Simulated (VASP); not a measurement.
# ScZn (Pm-3m) in VASP: a series of runs, part 3 of 3

VASP 6.6.1. Earlier steps stand in the parts before.

## Step 4: Single point, PBEsol

This run uses another cell than the first one, of 18.24 Å³/atom.

INCAR

```
SYSTEM = ScZn
ALGO = Normal
EDIFF = 1E-6
ENCUT = 500
GGA = PS
GGA_COMPAT = .FALSE.
ISIF = 2
ISMEAR = 0
LASPH = .TRUE.
LCHARG = .TRUE.
LELF = .TRUE.
LREAL = .FALSE.
LVHAR = .TRUE.
LWAVE = .FALSE.
NBANDS = 18
NELM = 120
PREC = Accurate
SIGMA = 0.1
```

KPOINTS

```
k-points
0
G
  6 6 6
  0 0 0
```

POSCAR

```
ScZn
1.0
    3.3164181807      0.0000000000      0.0000000000
    0.0000000000      3.3164181807      0.0000000000
    0.0000000000      0.0000000000      3.3164181807
Sc Zn
1 1
Direct
    0.0000000000      0.0000000000      0.0000000000
    0.5000000000      0.5000000000      0.5000000000
```

Potentials or basis: VASP PAW PBE potentials, release 64 (Sc_sv, Zn).

Started as:

```
cat potpaw_PBE.64/Sc_sv/POTCAR potpaw_PBE.64/Zn/POTCAR > POTCAR
mpirun -np 1 vasp_std > vasp.out
```

OUTCAR:

```text
SYSTEM = ScZn
   EDIFF = 1E-6
   ENCUT = 500
   GGA = PS
   ISIF = 2
   ISMEAR = 0
   LASPH = .TRUE.
   LREAL = .FALSE.
   NELM = 120
   PREC = Accurate

 ion  position               nearest neighbor table
   1  0.000  0.000  0.000-   2 2.87   2 2.87   2 2.87   2 2.87   2 2.87   2 2.87   2 2.87   2 2.87

   2  0.500  0.500  0.500-   1 2.87   1 2.87   1 2.87   1 2.87   1 2.87   1 2.87   1 2.87   1 2.87

  LATTYP: Found a simple cubic cell.
 ALAT       =     3.3164181807

  Lattice vectors:

 A1 = (   3.3164181807,   0.0000000000,   0.0000000000)
 A2 = (   0.0000000000,   3.3164181807,   0.0000000000)
 A3 = (   0.0000000000,   0.0000000000,   3.3164181807)

Analysis of symmetry for initial positions (statically):
=====================================================================
 Subroutine PRICEL returns:
 Original cell was already a primitive cell.

 Routine SETGRP: Setting up the symmetry group for a
 simple cubic supercell.

 Subroutine GETGRP returns: Found 48 space group operations
 (whereof 48 operations were pure point group operations)
 out of a pool of 48 trial point group operations.

The static configuration has the point symmetry O_h .

Analysis of symmetry for dynamics (positions and initial velocities):
=====================================================================
 Subroutine PRICEL returns:
 Original cell was already a primitive cell.

 Routine SETGRP: Setting up the symmetry group for a
 simple cubic supercell.

 Subroutine GETGRP returns: Found 48 space group operations
 (whereof 48 operations were pure point group operations)
 out of a pool of 48 trial point group operations.

The dynamic configuration has the point symmetry O_h .

 Subroutine INISYM returns: Found 48 space group operations
 (whereof 48 operations are pure point group operations),
 and found     1 'primitive' translations

[... 105 lines left out ...]
   EFERMI_NEDOS =   21; number of points for ismear=-14 and -15
   IALGO  =     38    algorithm
   IMIX   =      4    mixing-type and parameters
     AMIX     =   0.40;   BMIX     =  1.00
     AMIX_MAG =   1.60;   BMIX_MAG =  1.00
  volume/ion in A,a.u.               =      18.24       123.08
  Fermi-wavevector in a.u.,A,eV,Ry     =   1.403831  2.652856 26.813565  1.970741
  Thomas-Fermi vector in A             =   2.526453
   LORBIT       =      0    0 simple, 1 ext, 2 COOP (PROOUT), +10 PAW based schemes
   GGA     = PS    functional components
   LHFCALC =     F    Hartree Fock is set to
   AEXX    =    0.0000 exact exchange contribution
   IVDW    =     0    specifies the selected vdW correction
   LEPSILON=     F    determine dielectric tensor
   LRPA    =     F    only Hartree local field effects (RPA)
 non-spin polarized calculation
 Gauss-broadening in eV      SIGMA  =   0.10
  energy-cutoff  :      500.00
  volume of cell :       36.48
 maximum number of plane-waves:       952
   NGX = 13   NGY = 13   NGZ = 13

 number of electron      22.9999953 magnetization

 Free energy of the ion-electron system (eV)
  ---------------------------------------------------
  ext. energy  EPLUGINS =         0.00000000
  ---------------------------------------------------
  free energy    TOTEN  =        -8.97921539 eV

  energy without entropy =       -8.96659954  energy(sigma->0) =       -8.97290747

 E-fermi :   3.7272     XC(G=0): -11.0742

 val. band max:        3.7043923015   @ k =   0.1667   0.1667   0.0000
 cond. band min:       3.7393180487   @ k =   0.1667   0.1667   0.1667
 fundamental gap:      0.0349257472
 Fermi energy:         3.7271510073

 k-point     1 :       0.0000    0.0000    0.0000
  band No.  band energies     occupation
      1     -45.6740      2.00000
      2     -24.3074      2.00000
      3     -24.3074      2.00000
      4     -24.3074      2.00000
      5      -4.0333      2.00000
      6      -3.4865      2.00000
[... 397 lines left out ...]
      5      -3.3838      2.00000
      6      -3.3838      2.00000
[... 10 lines left out ...]
     17       8.8380      0.00000
     18       8.8380      0.00000

------------------------ aborting loop because EDIFF is reached ----------------------------------------

  FORCE on cell =-STRESS in cart. coord.  units (eV):
  Direction    XX          YY          ZZ          XY          YZ          ZX
  --------------------------------------------------------------------------------------
  -------------------------------------------------------------------------------------
  Total       -0.2331080     -0.2331080     -0.2331080     -0.0000000     -0.0000000      0.0000000
  in kB      -10.2390576    -10.2390576    -10.2390576     -0.0000000     -0.0000000      0.0000000
  external PRESSURE =     -10.2390576 kB  Pullay stress =       0.0000000 kB

 VOLUME and BASIS-vectors are now :
 -----------------------------------------------------------------------------
  energy-cutoff  :      500.00
  volume of cell :       36.48
      direct lattice vectors                 reciprocal lattice vectors
     3.316418181  0.000000000  0.000000000     0.301530128  0.000000000  0.000000000
     0.000000000  3.316418181  0.000000000     0.000000000  0.301530128  0.000000000
     0.000000000  0.000000000  3.316418181     0.000000000  0.000000000  0.301530128

 POSITION                                       TOTAL-FORCE (eV/Angst)
 -----------------------------------------------------------------------------------
      0.00000      0.00000      0.00000         0.000000      0.000000      0.000000
      1.65821      1.65821      1.65821         0.000000      0.000000      0.000000
 -----------------------------------------------------------------------------------
    total drift:                                0.000000      0.000000     -0.000000

  FREE ENERGIE OF THE ION-ELECTRON SYSTEM (eV)
  ---------------------------------------------------
  free  energy   TOTEN  =        -8.9792153890 eV

  energy  without entropy=       -8.9665995417  energy(sigma->0) =       -8.97290747
```

stdout:

```text
POSCAR found type information on POSCAR ScZn
 POSCAR found :  2 types and       2 ions
 scaLAPACK will be used
 -----------------------------------------------------------------------------
|                                                                             |
|                                                                             |
|     You enforced a specific xc type in the INCAR file but a different       |
|     I HOPE YOU KNOW WHAT YOU ARE DOING!                                     |
|                                                                             |
 -----------------------------------------------------------------------------

 LDA part: xc-table for (Slater+PW92), standard interpolation
 POSCAR, INCAR and KPOINTS ok, starting setup
 FFT: planning ... GRIDC
 FFT: planning ... GRID_SOFT
 FFT: planning ... GRID
 WAVECAR not read
 entering main loop
```

It took 7.6 s on 1 thread of Intel Xeon Platinum 8375C at 2.90GHz (Ice Lake), shared host; peak memory 0.14 GiB.

Results:

```
Free energy            : -8.9792 eV
Pressure               : -1.0 GPa
Band gap on the k mesh : zero (an odd number of electrons rules out a gap without spin polarisation)
```

Caveat: the PAW data sets were made with another functional, which shifts forces and pressure a little.

## Step 5: Relaxation of cell and atoms, PBEsol

INCAR

```
PREC     = Accurate       # precision mode
ENCUT    = 500            # plane-wave cutoff, eV
EDIFF    = 1E-7           # SCF threshold, eV
ISMEAR   = 0              # smearing method
SIGMA    = 0.1            # smearing width, eV
LREAL    = False          # projectors in reciprocal space
LASPH    = True           # aspherical terms in the spheres
NELM     = 120            # most SCF steps
ALGO     = Normal         # electronic algorithm
ISIF     = 3              # what is computed and relaxed
LWAVE    = False          # write WAVECAR
LCHARG   = False          # write CHGCAR
GGA      = PS             # functional
IBRION   = 2              # ionic algorithm
NSW      = 60             # ionic steps
EDIFFG   = -0.03          # ionic threshold
GGA_COMPAT= False        
NELMIN   = 4
```

KPOINTS

```
Automatic mesh
0
Gamma
  6 6 6
```

POSCAR

```
ScZn
1.0
    3.3000000000      0.0000000000      0.0000000000
    0.0000000000      3.3000000000      0.0000000000
    0.0000000000      0.0000000000      3.3000000000
Sc Zn
1 1
Direct
    0.0000000000      0.0000000000      0.0000000000
    0.5000000000      0.5000000000      0.5000000000
```

Started as:

```
cat potpaw_PBE.64/Sc_sv/POTCAR potpaw_PBE.64/Zn/POTCAR > POTCAR
mpirun -np 1 vasp_std > vasp.out
```

Run time: 11 s. Hardware: 1 thread of Intel Xeon Platinum 8375C at 2.90GHz (Ice Lake), shared host; peak memory 0.14 GiB.

Results (log left out):

| Property | Result |
| --- | --- |
| Free energy | -8.9803 eV |
| Pressure after relaxing | 0.2 GPa |
| Band gap on the k mesh | zero (an odd number of electrons rules out a gap without spin polarisation) |

Final structure:
```
Sc Zn
1.0
     3.30000    0.00000    0.00000
     0.00000    3.30000    0.00000
     0.00000    0.00000    3.30000
Sc Zn
1 1
Direct
  0.00000 0.00000 0.00000
  0.50000 0.50000 0.50000
```

Levels at points of the mesh, in eV from the Fermi level:
| k point | band 10 | band 11 | band 12 | band 13 | band 14 | band 15 |
| --- | --- | --- | --- | --- | --- | --- |
| (0.00, 0.00, 0.00) | -6.92 | 0.05 | 0.05 | 3.05 | 3.05 | 3.05 |
| (0.50, 0.00, 0.00) | -4.46 | -3.73 | 0.34 | 1.23 | 1.23 | 3.07 |
| (0.50, 0.50, 0.00) | -3.64 | -0.61 | -0.61 | 0.25 | 2.20 | 2.20 |
| (0.50, 0.50, 0.50) | -1.80 | -1.80 | -1.80 | 0.92 | 3.87 | 3.87 |

Caveat: the relaxation stopped at its first step, so nothing moved; the PAW data sets were made with another functional, which shifts forces and pressure a little.

## Step 6: Relaxation of cell and atoms, PBEsol

INCAR

```
SYSTEM = ScZn
  ALGO = Normal
  EDIFF = 1E-7
  EDIFFG = -0.03
  ENCUT = 500
  GGA = PS
  GGA_COMPAT = .FALSE.
  IBRION = 2
  ISIF = 3
  ISMEAR = 0
  LASPH = .TRUE.
  LCHARG = .FALSE.
  LREAL = .FALSE.
  LWAVE = .FALSE.
  NELM = 120
  NELMIN = 4
  NSW = 60
  PREC = Accurate
  SIGMA = 0.1
```

KPOINTS

```
k-points
0
G
  6 6 6
  0 0 0
```

POSCAR is that of step 5.

Potentials or basis: VASP PAW PBE potentials, release 64 (Sc_sv, Zn).

Started as:

```
cat potpaw_PBE.64/Sc_sv/POTCAR potpaw_PBE.64/Zn/POTCAR > POTCAR
mpirun -np 1 vasp_std > vasp.out
```

Wall time 8.7 s (1 thread of Intel Xeon Platinum 8375C at 2.90GHz (Ice Lake), shared host); peak memory 0.14 GiB.

The run converged. Its results:

| Item | Value |
| --- | --- |
| Free energy | -8.9803 eV |
| Pressure after relaxing | 0.2 GPa |
| Band gap on the k mesh | zero (an odd number of electrons rules out a gap without spin polarisation) |

Final structure:
```xyz
2
Lattice="3.3000 0.0000 0.0000 0.0000 3.3000 0.0000 0.0000 0.0000 3.3000" Properties=species:S:1:pos:R:3 pbc="T T T"
Sc    0.0000    0.0000    0.0000
Zn    1.6500    1.6500    1.6500
```

Levels at points of the mesh, in eV from the Fermi level:
```csv
k point,band 9,band 10,band 11,band 12,band 13,band 14,band 15
"(0.00, 0.00, 0.00)",-6.92,-6.92,0.05,0.05,3.05,3.05,3.05
"(0.50, 0.00, 0.00)",-6.89,-4.46,-3.73,0.34,1.23,1.23,3.07
"(0.50, 0.50, 0.00)",-6.73,-3.64,-0.61,-0.61,0.25,2.20,2.20
"(0.50, 0.50, 0.50)",-6.73,-1.80,-1.80,-1.80,0.92,3.87,3.87
```

Caveat: the relaxation stopped at its first step, so nothing moved; the PAW data sets were made with another functional, which shifts forces and pressure a little.

## Step 7: The runs side by side

```csv
task,cell,gap on the mesh (eV),pressure (GPa)
single point,"a = 3.300 Å, 2 atoms",none,0.2
single point,"a = 3.283 Å, 2 atoms",none,1.5
single point,"a = 3.316 Å, 2 atoms",none,-1.0
relaxation of cell and atoms,"relaxed from a = 3.300 Å, 2 atoms",none,0.2
```

Alike in all rows: level PBEsol; potentials or basis VASP PAW PBE potentials, release 64 (Sc_sv, Zn); no spin polarisation; k mesh 6 × 6 × 6; cutoff (eV) 500; smearing gaussian 0.1 eV.

Caveats: the PAW data sets were made with another functional, which shifts forces and pressure a little; the relaxation stopped at its first step, so nothing moved (at least some runs).

Total energies depend on the potentials used, so only differences within one code and one set of settings carry meaning.
